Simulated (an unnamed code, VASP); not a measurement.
## ZrSeS (1T-ZrSSe 3 layers, AA) in two plane-wave programs

Wanted: the spread between two codes on one cell, functional and k mesh. Of the first pair: The structure shown is the start of the unnamed-code relaxation below; VASP solves that cell, so the two are compared at the walk's first step.

Program: the unnamed code. Level of theory: plane waves, with VASP 6.6.1 beside it; PBE with D3(BJ). Results are calculated unless marked as measured.

## Step 1: Starting point

The cell holds 9 atoms: 3 Se, 3 Zr and 3 S. Cell: a = 3.740 Å, b = 3.740 Å, c = 63.007 Å, α = 90.0°, β = 90.0°, γ = 120.0°. Vacuum lies along c.

## Step 2: unnamed code: relaxation, PBE with D3(BJ)

The unnamed code runs on its default PAW (the set named soft_2) files.

The two programs are compared at the cell with which this relaxation starts, whose forces are those of its first step.

Contents of input.yaml:

```yaml
crystal:
  lattice:
    - [3.74, 0.0, 0.0]
    - [-1.87, 3.2389350102, 0.0]
    - [0.0, 0.0, 63.0067733427]
  atoms:
    - { symbol: Se, position: [0.6666666667, 0.3333333333, 0.3729757731] }
    - { symbol: Zr, position: [0.0, 0.0, 0.4011422802] }
    - { symbol: S, position: [0.3333333333, 0.6666666667, 0.4253869284] }
    - { symbol: Se, position: [0.6666666667, 0.3333333333, 0.4737944224] }
    - { symbol: Zr, position: [0.0, 0.0, 0.5019609293] }
    - { symbol: S, position: [0.3333333333, 0.6666666667, 0.5262055776] }
    - { symbol: Se, position: [0.6666666667, 0.3333333333, 0.5746130716] }
    - { symbol: Zr, position: [0.0, 0.0, 0.6027795786] }
    - { symbol: S, position: [0.3333333333, 0.6666666667, 0.6270242269] }
  periodic: [true, true, false]
kpoints:
  mp_grid: { grid: [12, 12, 1] }
hamiltonian:
  xc: pbe
  dispersion: d3bj
scf:
  occupations: { method: fermi_dirac, width: 0.05 }
  convergence: { dr2_threshold: 1.0e-09 }
relax:
  f_tol: 0.004
  max_steps: 90
  cell: {}
output:
  write_potential: true
  write_density: true
  volumetric_format: npy
```

Command:

```
dft run input.yaml --threads 4 --pin off --max-ram 8192MiB --backend cpu --events-out ev --progress --plain --runs-dir out
```

Numbers of over 12 decimals in the logs are rounded to 6 here.

The program printed:

```text
Warning: relax.cell: scf.convergence.dr2_threshold = 1e-9 eV is looser than the 1.33066754317e-10 eV advised for a relaxation that steers and ends on the stress (1e-10 eV for each atom of the cell: 9, times the square of relax.cell.stress_2d_tol = 0.05 N/m over 26.0 Å (the atoms' height at the walk's start and 5 Å past either face), 1.923e-2 GPa, over a crystal's default 0.05). What an SCF threshold leaves in a stress goes as its square root, and in the free energy as the threshold itself, and one threshold admits the most on a small cell: [figures from the program's tests cut] Set scf.convergence.dr2_threshold to 1.33066754317e-10 eV or tighter. [rest of the remark cut]
Engine: dft, x86_64-unknown-linux-gnu
Pseudopotentials: kind: paw
Pseudopotential: Se, paw, valence charge 16, recommended cutoff 420 eV (normal), Se.paw
Pseudopotential: Zr, paw, valence charge 12, recommended cutoff 420 eV (normal), Zr.paw
Pseudopotential: S, paw, valence charge 6, recommended cutoff 420 eV (normal), S.paw
Functional definition: PBE
  parameter kappa = 0.804
  parameter beta = 0.066725
  exchange = pbe_x(kappa = kappa, mu = beta*pi^2/3)
  correlation = pbe_c(beta = beta)
Crystal: 9 atoms, lattice volume = 763.240 Å³
Basis set: ecut = 420 eV, 14995 PW (Γ), exchange–correlation on 50×50×864 points (8 copies of the dense FFT grid, shifted against one another)
Bands: 62, of which v1, the nominal top of the filled ones, is band 51 counted from 1 (50 counted from 0)
Symmetry: 6 space group operations
Space group: P3m1 (ITA 156), of the structure as read, at distance tolerance 9.1e-5 Å
k-points: 19 of 144 (time reversal used)
Non-local potential: Se, projectors of the file, l = 0: 2, l = 1: 2, l = 2: 3, l = 3: 1
Non-local potential: Zr, projectors of the file, l = 0: 3, l = 1: 2, l = 2: 2, l = 3: 2
Non-local potential: S, projectors of the file, l = 0: 2, l = 1: 2, l = 2: 2
PAW form: soft (Blöchl's): semilocal exchange-correlation on the pseudo side does not see the compensation charge
PAW one-centre angular grid: Se, 590 points (default); XC on 64 Gauss nodes
PAW one-centre angular grid: Zr, 590 points (default); XC on 64 Gauss nodes
PAW one-centre angular grid: S, 110 points (default); XC on 64 Gauss nodes
Initial density: superposition of atomic densities (neutral atoms: chi_scale 0, normalization atom), corrected by the library's trained network
Initial wavefunctions: pseudopotential atomic-orbital guess
Functional: x = pbe(κ = 0.804, μ = 0.219515), c = pbe(β = 0.066725)
SCF iter   1: F=—  HF=-31680.311109 eV  |F-HF|=—  |Δ(HF+E_count)|=         —  Δρ=9.65e-4  dr2=5.54e-2  ethr=1.77e-3  ⟨swp⟩=9.4  Hψ=5572  notcnv=0  defer=11
preconditioner: auto → LDOS  [insulator: Δε(μ)=0.201 eV  Ē_g=7.059 eV  σ=0.050 eV  W_gap=0.75  n_scr=68 (ndim 8)  ℏωp=9.3 eV  f_vac=0.691  D(μ)=0.24/eV (n_scr^D=4)  ε∞_Penn≈2.7  β→1.0]
SCF iter   2: F=—  HF=-31680.374763 eV  |F-HF|=—  |Δ(HF+E_count)|=   6.37e-2  Δρ=2.97e-3  dr2=7.72e-1  ethr=5.43e-5  ⟨swp⟩=4.1  Hψ=3142  notcnv=0  defer=36
SCF iter   3: F=—  HF=-31680.311417 eV  |F-HF|=—  |Δ(HF+E_count)|=   6.33e-2  Δρ=9.92e-4  dr2=5.17e-2  ethr=5.43e-5  ⟨swp⟩=3.7  Hψ=2421  notcnv=0  defer=36
SCF iter   4: F=—  HF=-31680.304707 eV  |F-HF|=—  |Δ(HF+E_count)|=   6.71e-3  Δρ=1.64e-4  dr2=8.10e-4  ethr=5.06e-5  ⟨swp⟩=1.9  Hψ=1545  notcnv=0  defer=34
SCF iter   5: F=—  HF=-31680.305501 eV  |F-HF|=—  |Δ(HF+E_count)|=   7.94e-4  Δρ=1.75e-4  dr2=9.15e-4  ethr=7.94e-7  ⟨swp⟩=3.1  Hψ=2263  notcnv=0  defer=34
SCF iter   6: F=—  HF=-31680.305411 eV  |F-HF|=—  |Δ(HF+E_count)|=   8.99e-5  Δρ=7.27e-5  dr2=1.23e-4  ethr=7.94e-7  ⟨swp⟩=2.9  Hψ=1773  notcnv=0  defer=34
SCF iter   7: F=—  HF=-31680.305393 eV  |F-HF|=—  |Δ(HF+E_count)|=   1.80e-5  Δρ=2.93e-5  dr2=1.14e-5  ethr=1.21e-7  ⟨swp⟩=2.8  Hψ=1744  notcnv=0  defer=34
SCF iter   8: F=—  HF=-31680.305375 eV  |F-HF|=—  |Δ(HF+E_count)|=   1.88e-5  Δρ=1.85e-5  dr2=1.43e-5  ethr=1.12e-8  ⟨swp⟩=3.6  Hψ=2619  notcnv=0  defer=34
SCF iter   9: F=—  HF=-31680.305374 eV  |F-HF|=—  |Δ(HF+E_count)|=   7.03e-7  Δρ=6.49e-6  dr2=2.68e-6  ethr=1.12e-8  ⟨swp⟩=2.5  Hψ=1646  notcnv=0  defer=34
SCF iter  10: F=—  HF=-31680.305639 eV  |F-HF|=—  |Δ(HF+E_count)|=   2.65e-4  Δρ=1.78e-6  dr2=2.72e-7  ethr=2.63e-9  ⟨swp⟩=2.4  Hψ=1580  notcnv=0  defer=34
SCF iter  11: F=—  HF=-31680.305639 eV  |F-HF|=—  |Δ(HF+E_count)|=   4.36e-8  Δρ=1.85e-6  dr2=1.93e-7  ethr=2.67e-10  ⟨swp⟩=3.1  Hψ=1933  notcnv=0  defer=34
[...]
SCF iter   4: F=—  HF=-31681.005579 eV  |F-HF|=—  |Δ(HF+E_count)|=   8.13e-9  Δρ=1.25e-6  dr2=7.14e-9  ethr=5.68e-11  ⟨swp⟩=2.5  Hψ=1586  notcnv=0
SCF iter   5: F=-31681.005579 eV  HF=-31681.005579 eV  |F-HF|=4.37e-10  |Δ(HF+E_count)|=   4.23e-9  Δρ=3.17e-7  dr2=5.30e-10  ethr=1.00e-12  ⟨swp⟩=15.3  Hψ=10175  notcnv=0
SCF 8 converged in 5 iterations: F = -31681.005579 eV  dr2 = 5.30e-10
relax step   8: F+E_penalty+E_count = -31681.00557863 eV  Δ(F+E_penalty+E_count) = +5.526e-4 eV  max|allowed force component| = 3.038e-3 eV/Å  Δτ_max = 0.0000 Å  P = -0.008 N/m  Ω = 743.213 Å³  fix = [c, alpha, beta]  reactions: c -0.000 N/m  stress off target by 8.06e-3 N/m on what of the cell is left free  SCF on the basis re-selected at this cell (its energy is not comparable with the rows above)  (5 SCF iters)
basis re-selected at this cell: Δ(F+E_penalty+E_count) = +5.526e-4 eV, ΔP = +0.002 N/m vs the last step (what re-selecting the basis moved, of the pressure what is left beyond the Pulay correction that the steps carried, after the strain that the cell walked since its last selection, with what the two solves' SCF thresholds leave and, on support functions, any second-order correction that the steps lacked; it is no m [...]
WARN: The output density's exchange-correlation potential varies sharply where the density is thin. Do not read a vacuum level from v_tot or v_xc, or from such a field of the output density. On a cell that repeats whose density bears no net charge and no dipole along the vacuum's axis use v_es (v_loc + v_h of the components); under efield.dipole_correction with no amplitude use v_es + v_field, which holds any externa [...]
SCF converged after 5 iterations
Free energy (F): -31681.005579 eV
Harris-Foulkes:  -31681.005579 eV  (|F-HF|=4.37e-10)
Internal energy: -31681.005272 eV  (E = F + TS)
E sigma→0 (E₀):  -31681.005426 eV
Entropy (-TS):   -0.000306 eV (-0.034 meV/atom)
Fermi energy:    -5.529150 eV
--- Per-component energies (eV) ---
  E_band       = -3013.629409
  E_kinetic    = 1677.393137
  E_local      = -809693.582504  (includes V_loc(G=0)·N_el)
  E_nonlocal   = -1468.873588
  E_hartree    = 403600.209584
  E_xc         = -1092.869186
  E_vxc        = -1134.482666  (∫ρ·V_xc dr)
  E_paw        = -16393.817957  (= ΣΔE_a)
  E_vpaw       = 405.497782  (= ΣTr[D̂ρ^β])
  E_aug_tail   = -0.001684  (compensation charges beyond the density's cutoff)
  E_ewald      = 391693.594055
  E_disp       = -3.057129  (pairwise vdW)
  E_smearing   = -0.000306  (= −TS)
  E_closure    = 0.000000  (closes the sum)
  Σ components = -31681.005579   (vs F -31681.005579, Δ=0.00e0)
--- Forces (eV/Å), atoms counted from 1 ---
  atom   1  Se     0.00000000    -0.00000000     0.00166589
  atom   2  Zr    -0.00000000     0.00000000    -0.00018053
  atom   3  S     -0.00000000     0.00000000    -0.00006594
  atom   4  Se     0.00000000    -0.00000000     0.00110926
  atom   5  Zr    -0.00000000     0.00000000     0.00231145
  atom   6  S     -0.00000000     0.00000000    -0.00303890
  atom   7  Se     0.00000000    -0.00000000    -0.00011241
  atom   8  Zr    -0.00000000     0.00000000     0.00056124
  atom   9  S     -0.00000000     0.00000000    -0.00226047
  max |Σ_I F_I| component: 1.04e-5 eV/Å
--- 2D stress c σ (N/m, compression-positive) ---
       -0.008062       0.000000      -0.000000
        0.000000      -0.008062       0.000000
       -0.000000       0.000000      -0.000000
  P = ½ c Tr σ = -0.0081 N/m
--- Band table (eV; the first three rows and the last of 19) ---
  k-point 0: bands = [... 47 lower, -5.8132, -5.8132, -5.7485, -5.7485, -4.5681, -4.5681, -4.5450, -4.5450, ... 7 higher]
  k-point 1: bands = [... 47 lower, -6.1600, -6.0644, -6.0513, -5.9789, -4.5017, -4.4717, -4.4555, -4.2960, ... 7 higher]
  k-point 2: bands = [... 47 lower, -6.5211, -6.4397, -6.3606, -6.1425, -4.5933, -4.5815, -4.5659, -3.8073, ... 7 higher]
  k-point 18: bands = [... 47 lower, -7.8546, -7.8091, -7.7957, -7.5677, -3.7800, -3.7515, -3.7371, -3.4383, ... 7 higher]
  the weakly bound empty levels are not read free of the cell's end (no_gap_told)
--- Relaxed structure (7 steps of the walk, 7 accepted, 1 SCFs on fresh bases) ---
  F+E_penalty+E_count = -31681.00557863 eV   max|allowed force component| = 3.038e-3 eV/Å   (the final SCF, on the basis selected at the relaxed cell)
  cell:  # Å, volume = 743.2126 Å³
    - [3.690605, 0, 0]
    - [-1.845303, 3.196158, 0]
    - [0, 0, 63.0067733427]
  atoms:
    - { symbol: Se, position: [0.666667, 0.333333, 0.382093] }
    - { symbol: Zr, position: [1.5460483798865574e-17, 0, 0.408301] }
    - { symbol: S, position: [0.333333, 0.666667, 0.430591] }
    - { symbol: Se, position: [0.666667, 0.333333, 0.475808] }
    - { symbol: Zr, position: [0, 0, 0.501925] }
    - { symbol: S, position: [0.333333, 0.666667, 0.524228] }
    - { symbol: Se, position: [0.666667, 0.333333, 0.569441] }
    - { symbol: Zr, position: [-1.5547017860848812e-17, 0, 0.595581] }
    - { symbol: S, position: [0.333333, 0.666667, 0.617915] }
```

Run time: 8 min. Hardware: 4 threads of Intel Xeon at 2.50GHz (Skylake/Cascade Lake), shared host; peak memory 1.8 GiB.

(Continued in part 2 of 2.)

[Lines on the potential files, build, host, timing and source positions are cut from VASP's logs without a mark.]

[Logs are printed without paths, hosts, clocks, repeated set-up lines and the standing remarks that a program may print on its own settings, such as how far it seeks lower states.]

[Hosts, paths, dates, database ids (printed as entryN), source tags and the programs' standing remarks are cut or masked in the printed files.]

[VASP runs that did not converge can be left out without a line of their own.]
